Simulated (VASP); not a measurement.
# Rb in VASP: single point with PBE+D3(BJ)

Aim: the single point of Rb with PBE+D3(BJ).

All numbers are computed with VASP 6.6.1; they aren't measurements. Logs are shortened: lines on timing, memory, paths and dates and some standing lists are left out, and cuts for length are marked.

**1. The cell of the first run**

The cell holds a slab with vacuum, 24 atoms: a = 11.180 Å, b = 16.770 Å, c = 21.385 Å, α = 90.00°, β = 90.00°, γ = 90.00°.

**2. Single point, PBE+D3(BJ)**

File INCAR:

```
SYSTEM = Rb
  ALGO = Normal
  EDIFF = 1E-7
  ENCUT = 520
  GGA = PE
  ISIF = 2
  ISMEAR = -1
  IVDW = 12
  LASPH = .True.
  LCHARG = .True.
  LELF = .True.
  LREAL = Auto
  LVHAR = .True.
  LWAVE = .False.
  NBANDS = 126
  NCORE = 4
  NELM = 80
  PREC = Accurate
  SIGMA = 0.1
```

File KPOINTS:

```
k-points
0
Gamma
  2 1 1
  0 0 0
```

File POSCAR:

```
Rb
1.0
   11.1800000000      0.0000000000      0.0000000000
    0.0000000000     16.7700000000      0.0000000000
    0.0000000000      0.0000000000     21.3850000000
Rb
24
Direct
    0.2500000000      0.1666666667      0.0467617489
    0.7500000000      0.1666666667      0.0467617489
    0.2500000000      0.5000000000      0.0467617489
    0.7500000000      0.5000000000      0.0467617489
    0.2500000000      0.8333333333      0.0467617489
    0.7500000000      0.8333333333      0.0467617489
   -0.0136225403      0.0120810972      0.1676174889
    0.5013595707      0.0023792487      0.1846574702
    0.0031484794      0.3262373286      0.1772083236
    0.4889445438      0.3431484794      0.1743184475
    0.0348389982      0.6603577818      0.1705588029
    0.4933273703      0.6862671437      0.1808089783
    0.2597316637      0.1476267144      0.3180827683
    0.7448568873      0.1599582588      0.2918868366
    0.2326207513      0.4959153250      0.3170212766
    0.7260017889      0.5003518187      0.2873743278
    0.2506618962      0.8525641026      0.2951882160
    0.7254025045      0.8539534884      0.2906102408
   -0.0023792487     -0.0008407871      0.4328922142
    0.4744901610     -0.0250149076      0.4471031097
   -0.0283273703      0.3339415623      0.4394061258
    0.4815921288      0.3430769231      0.4362122983
   -0.0245348837      0.6589624329      0.4278606500
    0.5082915921      0.6562909958      0.4445732990
```

Potentials or basis: VASP PAW PBE potentials, release 64 (Rb_sv).

Run with:

```bash
> cat potpaw_PBE.64/Rb_sv/POTCAR > POTCAR
> mpirun -np 4 vasp_std > vasp.out
```

OUTCAR:

```text
SYSTEM = Rb
   EDIFF = 1E-7
   ENCUT = 520
   GGA = PE
   ISIF = 2
   ISMEAR = -1
   IVDW = 12
   LASPH = .True.
   LREAL = Auto
   NELM = 80
   PREC = Accurate
 IVDW          = 12

 ion  position               nearest neighbor table
   1  0.250  0.167  0.047-   7 4.70   9 4.75  10 4.83   8 4.92   3 5.59   2 5.59   2 5.59   5 5.59

   2  0.750  0.167  0.047-   7 4.51   9 4.79   8 4.90  10 4.97  14 5.24   4 5.59   1 5.59   1 5.59
                             6 5.59
   3  0.250  0.500  0.047-  11 4.48  10 4.64   9 4.89  12 5.04   1 5.59   5 5.59   4 5.59   4 5.59
                            15 5.78
   4  0.750  0.500  0.047-  10 4.78   9 4.93  11 4.94  12 5.12  16 5.15   6 5.59   2 5.59   3 5.59
                             3 5.59
   5  0.250  0.833  0.047-  11 4.61  12 4.66   7 4.93   8 4.96  17 5.32   3 5.59   6 5.59   6 5.59
                             1 5.59
   6  0.750  0.833  0.047-  12 4.75   7 4.76   8 4.95  11 5.06  18 5.23   4 5.59   5 5.59   5 5.59
                             2 5.59
   7  0.986  0.012  0.168-   2 4.51  14 4.53   1 4.70  18 4.74   6 4.76  17 4.83   5 4.93  13 4.99
                             9 5.28   8 5.44  19 5.68   8 5.77
   8  0.501  0.002  0.185-  18 4.20  14 4.43  17 4.44  13 4.62   2 4.90   1 4.92   6 4.95   5 4.96
                            12 5.30   7 5.44  20 5.64  10 5.72   7 5.77
   9  0.003  0.326  0.177-  14 4.70   1 4.75   2 4.79  15 4.86  16 4.87   3 4.89   4 4.93  13 5.13
                             7 5.28  10 5.44  11 5.62  21 5.62  10 5.76
  10  0.489  0.343  0.174-  16 4.45   3 4.64   4 4.78   1 4.83  14 4.89  15 4.91   2 4.97  13 5.17
                             9 5.44  22 5.60   8 5.72  12 5.76   9 5.76
  11  0.035  0.660  0.171-   3 4.48   5 4.61  15 4.72  17 4.83   4 4.94  16 5.04   6 5.06  12 5.15
                            18 5.39  23 5.54   9 5.62
  12  0.493  0.686  0.181-  18 4.49  17 4.60  16 4.66   5 4.66   6 4.75   3 5.04   4 5.12  11 5.15
                            15 5.21   8 5.30  24 5.67  10 5.76
  13  0.260  0.148  0.318-  19 4.56   8 4.62  20 4.66  22 4.82  17 4.97   7 4.99   9 5.13  10 5.17
                            21 5.18  14 5.46  14 5.79
  14  0.745  0.160  0.292-   8 4.43   7 4.53   9 4.70  10 4.89  19 4.93  21 4.99  18 5.14   2 5.24
                            22 5.26  13 5.46  20 5.46  16 5.71  13 5.79
  15  0.233  0.496  0.317-  22 4.56  23 4.62  11 4.72  21 4.77   9 4.86  10 4.91  24 4.92  12 5.21
                            16 5.55  16 5.70   3 5.78
  16  0.726  0.500  0.287-  10 4.45  12 4.66   9 4.87  23 4.89  24 4.91  22 4.96  11 5.04  21 5.09
                             4 5.15  15 5.55  15 5.70  14 5.71
  17  0.251  0.853  0.295-   8 4.44  20 4.59  12 4.60  19 4.77  11 4.83   7 4.83  13 4.97  23 5.30
                            18 5.31   5 5.32  24 5.42
  18  0.725  0.854  0.291-   8 4.20  12 4.49   7 4.74  20 4.82  19 4.94  14 5.14  23 5.21   6 5.23
                            24 5.27  17 5.31  11 5.39
  19  0.998  0.999  0.433-  13 4.56  17 4.77  14 4.93  18 4.94  20 5.36  21 5.62   7 5.68  23 5.71

  20  0.474  0.975  0.447-  17 4.59  13 4.66  18 4.82  19 5.36  24 5.36  14 5.46   8 5.64
  21  0.972  0.334  0.439-  15 4.77  14 4.99  16 5.09  13 5.18  23 5.46  22 5.48   9 5.62  19 5.62
                            22 5.70
  22  0.482  0.343  0.436-  15 4.56  13 4.82  16 4.96  14 5.26  24 5.26  21 5.48  10 5.60  21 5.70

  23  0.975  0.659  0.428-  15 4.62  16 4.89  18 5.21  24 5.24  17 5.30  21 5.46  11 5.54  19 5.71

  24  0.508  0.656  0.445-  16 4.91  15 4.92  23 5.24  22 5.26  18 5.27  20 5.36  17 5.42  12 5.67

  LATTYP: Found a simple orthorhombic cell.
 ALAT       =    11.1800000000
 B/A-ratio  =     1.5000000000
 C/A-ratio  =     1.9127906977

  Lattice vectors:

 A1 = (  11.1800000000,   0.0000000000,   0.0000000000)
 A2 = (   0.0000000000,  16.7700000000,   0.0000000000)
 A3 = (   0.0000000000,   0.0000000000,  21.3850000000)

Analysis of symmetry for initial positions (statically):
=====================================================================
 Subroutine PRICEL returns:
 Original cell was already a primitive cell.

 Routine SETGRP: Setting up the symmetry group for a
 simple orthorhombic supercell.

 Subroutine GETGRP returns: Found  1 space group operations
 (whereof  1 operations were pure point group operations)
 out of a pool of  8 trial point group operations.

The static configuration has the point symmetry C_1 .

Analysis of symmetry for dynamics (positions and initial velocities):
=====================================================================
 Subroutine PRICEL returns:
 Original cell was already a primitive cell.

 Routine SETGRP: Setting up the symmetry group for a
 simple orthorhombic supercell.

 Subroutine GETGRP returns: Found  1 space group operations
 (whereof  1 operations were pure point group operations)
 out of a pool of  8 trial point group operations.

The dynamic configuration has the point symmetry C_1 .

 Subroutine INISYM returns: Found  1 space group operations
 (whereof  1 operations are pure point group operations),
 and found     1 'primitive' translations

----------------------------------------------------------------------------------------

                                     Primitive cell

  volume of cell :    4009.4437

  direct lattice vectors                    reciprocal lattice vectors
    11.180000000  0.000000000  0.000000000     0.089445438  0.000000000  0.000000000
     0.000000000 16.770000000  0.000000000     0.000000000  0.059630292  0.000000000
     0.000000000  0.000000000 21.385000000     0.000000000  0.000000000  0.046761749

  length of vectors
    11.180000000 16.770000000 21.385000000     0.089445438  0.059630292  0.046761749

  position of ions in fractional coordinates (direct lattice)
     0.250000000  0.166666667  0.046761749
     0.750000000  0.166666667  0.046761749
     0.250000000  0.500000000  0.046761749
     0.750000000  0.500000000  0.046761749
     0.250000000  0.833333333  0.046761749
     0.750000000  0.833333333  0.046761749
[... 16 lines left out ...]
     0.975465116  0.658962433  0.427860650
     0.508291592  0.656290996  0.444573299

  ion indices of the primitive-cell ions
   primitive index   ion index
                 1           1
                 2           2
                 3           3
                 4           4
                 5           5
                 6           6
[... 16 lines left out ...]
                23          23
                24          24

----------------------------------------------------------------------------------------

 KPOINTS: k-points

Automatic generation of k-mesh.
 Grid dimensions read from file:
 generate k-points for:    2    1    1

 Generating k-lattice:

  Cartesian coordinates                     Fractional coordinates (reciprocal lattice)
     0.044722719  0.000000000  0.000000000     0.500000000  0.000000000  0.000000000
     0.000000000  0.059630292  0.000000000     0.000000000  1.000000000  0.000000000
     0.000000000  0.000000000  0.046761749     0.000000000  0.000000000  1.000000000

  Length of vectors
     0.044722719  0.059630292  0.046761749

  Shift w.r.t. Gamma in fractional coordinates (k-lattice)
     0.000000000  0.000000000  0.000000000

 Subroutine IBZKPT returns following result:
 ===========================================

 Found      2 irreducible k-points:

 Following reciprocal coordinates:
            Coordinates               Weight
  0.000000  0.000000  0.000000      1.000000
  0.500000  0.000000  0.000000      1.000000
   k-points           NKPTS =      2   k-points in BZ     NKDIM =      2   number of bands    NBANDS=    126
   number of dos      NEDOS =    301   number of ions     NIONS =     24
   total plane-waves  NPLWV = ******
   dimension x,y,z NGX =    84 NGY =  126 NGZ =  160
   dimension x,y,z NGXF=   168 NGYF=  252 NGZF=  320
   ions per type =              24
   NGX,Y,Z   is equivalent  to a cutoff of  12.49, 12.49, 12.44 a.u.
   NGXF,Y,Z  is equivalent  to a cutoff of  24.98, 24.98, 24.88 a.u.
 SYSTEM =  Rb
   PREC   = accura    normal or accurate (medium, high low for compatibility)
   ISTART =      0    job   : 0-new  1-cont  2-samecut
   ICHARG =      2    charge: 1-file 2-atom 10-const
   ISPIN  =      1    spin polarized calculation?
   LNONCOLLINEAR =      F non collinear calculations
   LSORBIT =      F    spin-orbit coupling
   LASPH  =      T    aspherical Exc in radial PAW
   ENCUT  =  520.0 eV  38.22 Ry    6.18 a.u.  20.79 31.18 39.76*2*pi/ulx,y,z
   NELM   =     80;   NELMIN=  2; NELMDL= -5     # of ELM steps
   EDIFF  = 0.1E-06   stopping-criterion for ELM
   LREAL  =      T    real-space projection
   EDIFFG = 0.1E-05   stopping-criterion for IOM
   NSW    =      0    number of steps for IOM
   IBRION =     -1    ionic relax: 0-MD 1-quasi-New 2-CG
   NFREE  =      0    steps in history (QN), initial steepest desc. (CG)
   ISIF   =      2    stress and relaxation
   ISYM   =      2    0-nonsym 1-usesym 2-fastsym
   POTIM  = 0.5000    time-step for ionic-motion
   TEBEG  =    0.0;   TEEND  =   0.0 temperature during run
   PSTRESS=    0.0 pullay stress
   NELECT =     216.0000    total number of electrons
   NUPDOWN=      -1.0000    fix difference up-down
   EMIN   =  10.00;   EMAX   =-10.00  energy-range for DOS
   EFERMI =   0.00;   METHOD = LEGACY
   ISMEAR =    -1;   SIGMA  =   0.10  broadening in eV -4-tet -1-fermi 0-gaus
   EFERMI_NEDOS =   21; number of points for ismear=-14 and -15
   IALGO  =     38    algorithm
   IMIX   =      4    mixing-type and parameters
     AMIX     =   0.40;   BMIX     =  1.00
     AMIX_MAG =   1.60;   BMIX_MAG =  1.00
  volume/ion in A,a.u.               =     167.06      1127.38
  Fermi-wavevector in a.u.,A,eV,Ry     =   0.618298  1.168414  5.201409  0.382293
  Thomas-Fermi vector in A             =   1.676691
   LORBIT       =      0    0 simple, 1 ext, 2 COOP (PROOUT), +10 PAW based schemes
   GGA     = PE    functional components
   LHFCALC =     F    Hartree Fock is set to
   AEXX    =    0.0000 exact exchange contribution
   IVDW    =    12    specifies the selected vdW correction
   LEPSILON=     F    determine dielectric tensor
   LRPA    =     F    only Hartree local field effects (RPA)
 non-spin polarized calculation
  energy-cutoff  :      520.00
  volume of cell :     4009.44
 maximum number of plane-waves:    108037
 NGX is ok and might be reduce to    84
   NGX = 41   NGY = 63   NGZ = 79

 number of electron     216.0000003 magnetization

 Free energy of the ion-electron system (eV)
  ---------------------------------------------------
  ext. energy  EPLUGINS =         0.00000000
  ---------------------------------------------------
  free energy    TOTEN  =       -20.53461905 eV

  energy without entropy =      -19.74568528  energy(sigma->0) =      -20.14015216

 E-fermi :  -0.9176     XC(G=0):  -3.5588

 val. band max:       -0.9324777332   @ k =   0.5000   0.0000   0.0000
 cond. band min:      -0.8966930535   @ k =   0.0000   0.0000   0.0000
 fundamental gap:      0.0357846797
 Fermi energy:        -0.9176131125

 k-point     1 :       0.0000    0.0000    0.0000
  band No.  band energies     occupation
      1     -30.0936      2.00000
      2     -30.0833      2.00000
      3     -30.0773      2.00000
      4     -30.0764      2.00000
      5     -30.0744      2.00000
      6     -30.0727      2.00000
[... 112 lines left out ...]
    119      -0.2642      0.00290
    120      -0.2542      0.00262

 k-point     2 :       0.5000    0.0000    0.0000
  band No.  band energies     occupation
      1     -30.0936      2.00000
      2     -30.0833      2.00000
      3     -30.0773      2.00000
      4     -30.0764      2.00000
      5     -30.0744      2.00000
      6     -30.0727      2.00000
[... 112 lines left out ...]
    119      -0.1130      0.00064
    120      -0.1041      0.00059
 [bands above 120 left out]

------------------------ aborting loop because EDIFF is reached ----------------------------------------

 Edisp (eV)   -1.85016

 E8    (eV) :    -1.0870

  FORCE on cell =-STRESS in cart. coord.  units (eV):
  Direction    XX          YY          ZZ          XY          YZ          ZX
  --------------------------------------------------------------------------------------
  -------------------------------------------------------------------------------------
  Total      -1.43189    -4.17256     1.24207    -0.00480     0.13771     0.31446
  in kB      -0.57219    -1.66736     0.49633    -0.00192     0.05503     0.12566
  external pressure =       -0.58 kB  Pullay stress =        0.00 kB

 VOLUME and BASIS-vectors are now :
 -----------------------------------------------------------------------------
  energy-cutoff  :      520.00
  volume of cell :     4009.44
      direct lattice vectors                 reciprocal lattice vectors
    11.180000000  0.000000000  0.000000000     0.089445438  0.000000000  0.000000000
     0.000000000 16.770000000  0.000000000     0.000000000  0.059630292  0.000000000
     0.000000000  0.000000000 21.385000000     0.000000000  0.000000000  0.046761749

 POSITION                                       TOTAL-FORCE (eV/Angst)
 -----------------------------------------------------------------------------------
      2.79500      2.79500      1.00000         0.034794     -0.008602     -0.028958
      8.38500      2.79500      1.00000        -0.059046      0.033520     -0.063000
      2.79500      8.38500      1.00000         0.029767     -0.012729     -0.062038
      8.38500      8.38500      1.00000         0.002799      0.024689     -0.012411
      2.79500     13.97500      1.00000         0.006014      0.061384     -0.059468
      8.38500     13.97500      1.00000         0.011498     -0.009422     -0.027659
[... 16 lines left out ...]
     10.90570     11.05080      9.14980        -0.007469      0.073423     -0.006365
      5.68270     11.00600      9.50720        -0.020411      0.047807     -0.050845
 -----------------------------------------------------------------------------------
    total drift:                               -0.001449      0.001346      0.002685

  FREE ENERGIE OF THE ION-ELECTRON SYSTEM (eV)
  ---------------------------------------------------
  free  energy   TOTEN  =       -22.3847758339 eV

  energy  without entropy=      -21.5958420672  energy(sigma->0) =      -21.99030895
```

Wall time 8.5 min (4 MPI ranks of AMD EPYC 7R43 (Zen 3), shared host); peak memory 0.85 GiB.

What came out:

```yaml
Free_energy: -22.3848 eV
Largest_force: 0.266 eV/Å
Band_gap_on_the_k_mesh: zero (bands 108 and 109 overlap by 0.07 eV)
Dispersion_energy_per_atom: -0.077 eV
```

Forces in eV/Å, atoms in the order of the input:
```
Rb   0.035 -0.009 -0.029
Rb  -0.059  0.034 -0.063
Rb   0.030 -0.013 -0.062
Rb   0.003  0.025 -0.012
Rb   0.006  0.061 -0.059
Rb   0.011 -0.009 -0.028
Rb   0.098 -0.075  0.025
Rb  -0.085  0.078 -0.203
Rb   0.021  0.034  0.032
Rb  -0.037 -0.089  0.019
Rb  -0.148  0.045  0.080
Rb  -0.007 -0.136 -0.026
Rb  -0.032  0.147 -0.055
Rb  -0.028  0.086  0.160
Rb   0.030  0.021 -0.072
Rb   0.077  0.020  0.071
Rb  -0.108 -0.128  0.071
Rb   0.170 -0.138  0.150
Rb  -0.072 -0.026  0.037
Rb   0.079  0.028  0.037
Rb  -0.014 -0.021 -0.030
Rb   0.058 -0.053  0.016
Rb  -0.007  0.073 -0.006
Rb  -0.020  0.048 -0.051
```

Levels at points of the mesh, in eV from the Fermi level:
```csv
k point,band 105,band 106,band 107,band 108,band 109,band 110
"(0.00, 0.00, 0.00)",-0.30,0.02,0.04,0.05,0.07,0.08
"(0.50, 0.00, 0.00)",-0.29,-0.25,-0.21,-0.21,-0.01,0.03
```

Caveat: the k points lie up to 0.37 Å⁻¹ apart; there is no dipole correction, which matters where the two faces differ.

The gap in the log of VASP goes by the Fermi energy; the results here count the filled bands.